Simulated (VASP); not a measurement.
These are LDA (Ceperley-Alder, Perdew-Zunger), VASP's LDA PAW potentials (set 64) (plane waves; VASP) values and carry that method's errors.

A VASP calculation is set up with these files.

**INCAR**
```
# general
SYSTEM   =  Sn
PREC     =  Accurate
ENCUT    =  520   # plane-wave cut-off (eV)
LREAL    =  .False.   # projection in real space or not
LASPH    =  .True.   # aspherical one-centre terms

# electronic loop
EDIFF    =  1E-7   # SCF stop (eV)
NELM     =  100
ALGO     =  Normal   # blocked Davidson
LMAXMIX  =  4

# smearing
ISMEAR   =  -5   # tetrahedra, Bloechl

# ions
ISIF     =  2

# output
LWAVE    =  .False.
LCHARG   =  .True.
LORBIT   =  11   # lm-projected
NEDOS    =  601
```

**POSCAR**
```
Sn
1.0
  0.0000000000   3.2382291178   3.2382291178
  3.2382291178   0.0000000000   3.2382291178
  3.2382291178   3.2382291178   0.0000000000
Sn
2
Direct
  0.0000000000   0.0000000000   0.0000000000
  0.2500000000   0.2500000000   0.2500000000
```

KPOINTS:
```
Automatic mesh
0
Gamma
11 11 11
0 0 0
```

POTCAR, in this order: Sn_d (LDA.64 set). Program: vasp_std.

The resulting files:

OUTCAR:
```
 ion  position               nearest neighbor table
   1  0.000  0.000  0.000-   2 2.80   2 2.80   2 2.80   2 2.80
   2  0.250  0.250  0.250-   1 2.80   1 2.80   1 2.80   1 2.80
  LATTYP: Found a face centered cubic cell.
 ALAT       =     6.4764582356
 Subroutine PRICEL returns:
 Original cell was already a primitive cell.
 Subroutine GETGRP returns: Found 48 space group operations
The static configuration has the point symmetry T_d .
 The point group associated with its full space group is O_h .
The dynamic configuration has the point symmetry T_d .
 Subroutine INISYM returns: Found 48 space group operations
 Subroutine IBZKPT returns following result:
 Found     56 irreducible k-points:

 Following reciprocal coordinates:
            Coordinates               Weight
  0.000000  0.000000  0.000000      1.000000
  0.090909  0.000000  0.000000      8.000000
  0.181818  0.000000  0.000000      8.000000
  0.272727  0.000000  0.000000      8.000000
  0.363636  0.000000  0.000000      8.000000
  0.454545  0.000000  0.000000      8.000000
  0.090909  0.090909  0.000000      6.000000
  0.181818  0.090909  0.000000     24.000000
  0.272727  0.090909  0.000000     24.000000
  0.363636  0.090909  0.000000     24.000000
  0.454545  0.090909  0.000000     24.000000
 -0.454545  0.090909  0.000000     24.000000
 -0.363636  0.090909  0.000000     24.000000
 -0.272727  0.090909  0.000000     24.000000
 -0.181818  0.090909  0.000000     24.000000
 -0.090909  0.090909  0.000000     12.000000
  0.181818  0.181818  0.000000      6.000000
  0.272727  0.181818  0.000000     24.000000
  0.363636  0.181818  0.000000     24.000000
  0.454545  0.181818  0.000000     24.000000
 -0.454545  0.181818  0.000000     24.000000
 -0.363636  0.181818  0.000000     24.000000
 -0.272727  0.181818  0.000000     24.000000
 -0.181818  0.181818  0.000000     12.000000
  0.272727  0.272727  0.000000      6.000000
  0.363636  0.272727  0.000000     24.000000
  0.454545  0.272727  0.000000     24.000000
 -0.454545  0.272727  0.000000     24.000000
 -0.363636  0.272727  0.000000     24.000000
 -0.272727  0.272727  0.000000     12.000000
  0.363636  0.363636  0.000000      6.000000
  0.454545  0.363636  0.000000     24.000000
 -0.454545  0.363636  0.000000     24.000000
 -0.363636  0.363636  0.000000     12.000000
  0.454545  0.454545  0.000000      6.000000
 -0.454545  0.454545  0.000000     12.000000
  0.272727  0.181818  0.090909     24.000000
  0.363636  0.181818  0.090909     48.000000
  0.454545  0.181818  0.090909     48.000000
 -0.454545  0.181818  0.090909     48.000000
   k-points           NKPTS =     56   k-points in BZ     NKDIM =     56   number of bands    NBANDS=     18
   number of dos      NEDOS =    601   number of ions     NIONS =      2
   total plane-waves  NPLWV =  46656
   dimension x,y,z NGX =    36 NGY =   36 NGZ =   36
   dimension x,y,z NGXF=    72 NGYF=   72 NGZF=   72
   ions per type =               2
   PREC   = accura    normal or accurate (medium, high low for compatibility)
   ISTART =      0    job   : 0-new  1-cont  2-samecut
   ICHARG =      2    charge: 1-file 2-atom 10-const
   ISPIN  =      1    spin polarized calculation?
   LNONCOLLINEAR =      F non collinear calculations
   LSORBIT =      F    spin-orbit coupling
   INIWAV =      1    electr: 0-lowe 1-rand  2-diag
   ENCUT  =  520.0 eV  38.22 Ry    6.18 a.u.   8.51  8.51  8.51*2*pi/ulx,y,z
   NELM   =    100;   NELMIN=  2; NELMDL= -5     # of ELM steps
   EDIFF  = 0.1E-06   stopping-criterion for ELM
   LREAL  =      F    real-space projection
   NLSPLINE    = F    spline interpolate recip. space projectors
...
```

### OSZICAR
```
       N       E                     dE             d eps       ncg     rms          rms(c)
DAV:   1     0.207874741902E+03    0.20787E+03   -0.15090E+04  2018   0.222E+03
DAV:   2     0.111659145104E+02   -0.19671E+03   -0.19484E+03  2016   0.446E+02
DAV:   3    -0.841389014718E+01   -0.19580E+02   -0.19485E+02  2300   0.149E+02
DAV:   4    -0.904553299065E+01   -0.63164E+00   -0.63082E+00  2290   0.292E+01
DAV:   5    -0.906988625742E+01   -0.24353E-01   -0.24338E-01  2688   0.531E+00    0.335E+00
DAV:   6    -0.898372575895E+01    0.86160E-01   -0.45497E-02  2218   0.259E+00    0.190E+00
DAV:   7    -0.894050668793E+01    0.43219E-01   -0.76346E-02  2068   0.255E+00    0.152E-01
DAV:   8    -0.894105870104E+01   -0.55201E-03   -0.50094E-03  2270   0.890E-01    0.639E-02
DAV:   9    -0.894114807732E+01   -0.89376E-04   -0.17749E-04  2608   0.111E-01    0.225E-02
DAV:  10    -0.894114031652E+01    0.77608E-05   -0.25296E-05  2606   0.631E-02    0.555E-03
DAV:  11    -0.894114108539E+01   -0.76887E-06   -0.16387E-06  2108   0.104E-02    0.198E-03
DAV:  12    -0.894114157121E+01   -0.48582E-06   -0.11221E-07  1602   0.276E-03    0.730E-04
DAV:  13    -0.894114155610E+01    0.15110E-07   -0.21481E-08  1040   0.243E-03
   1 F= -.89411416E+01 E0= -.89411416E+01  d E =0.000000E+00
```

OUTCAR:
```
------------------------ aborting loop because EDIFF is reached ----------------------------------------
  FORCE on cell =-STRESS in cart. coord.  units (eV):
  Direction    XX          YY          ZZ          XY          YZ          ZX
  --------------------------------------------------------------------------------------
  Total       -0.0444376     -0.0444376     -0.0444376      0.0000000      0.0000000      0.0000000
  in kB       -1.0483556     -1.0483556     -1.0483556      0.0000000      0.0000000      0.0000000
  external PRESSURE =      -1.0483556 kB  Pullay stress =       0.0000000 kB
  volume of cell :       67.91
      direct lattice vectors                 reciprocal lattice vectors
     0.000000000  3.238229118  3.238229118    -0.154405381  0.154405381  0.154405381
     3.238229118  0.000000000  3.238229118     0.154405381 -0.154405381  0.154405381
     3.238229118  3.238229118  0.000000000     0.154405381  0.154405381 -0.154405381
 POSITION                                       TOTAL-FORCE (eV/Angst)
 -----------------------------------------------------------------------------------
      0.00000      0.00000      0.00000         0.000000      0.000000      0.000000
      1.61911      1.61911      1.61911        -0.000000     -0.000000     -0.000000
 -----------------------------------------------------------------------------------
    total drift:                                0.000000      0.000000      0.000000
  FREE ENERGIE OF THE ION-ELECTRON SYSTEM (eV)
  ---------------------------------------------------
  free  energy   TOTEN  =        -8.9411415561 eV

  energy  without entropy=       -8.9411415561  energy(sigma->0) =       -8.94114156

 total charge

# of ion       s       p       d       tot
------------------------------------------
    1        1.175   1.226   9.968  12.369
    2        1.175   1.226   9.968  12.369
--------------------------------------------------
tot          2.350   2.451  19.936  24.737
```
(Selected blocks of OUTCAR.)

For a metal the tetrahedron method with Blöchl corrections gives inexact stress and forces.

The compound is Sn in the diamond structure, grey tin, stable below 13 °C. It was relaxed first.
